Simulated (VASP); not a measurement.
Method: LDA (Ceperley-Alder, Perdew-Zunger), VASP's LDA PAW potentials (set 64) (plane waves; VASP). Each cell was relaxed at this level.

Problem. Which of these has an unstable (imaginary) mode at Γ?
(A) BP, F-43m (216)
(B) C, C2/m (12), graphite layers in near-rhombohedral (ABC) stacking
(C) C, Cmme (67), graphite layers, each shifted by half an in-plane lattice vector from the next
(D) MgF2, P4_2/mnm (136)

Solution. C, C, Cmme (67). Its optical Γ-point modes are 49i, 53, 128, 883, 887, 1554, 1568, 1604, 1614 cm⁻¹.
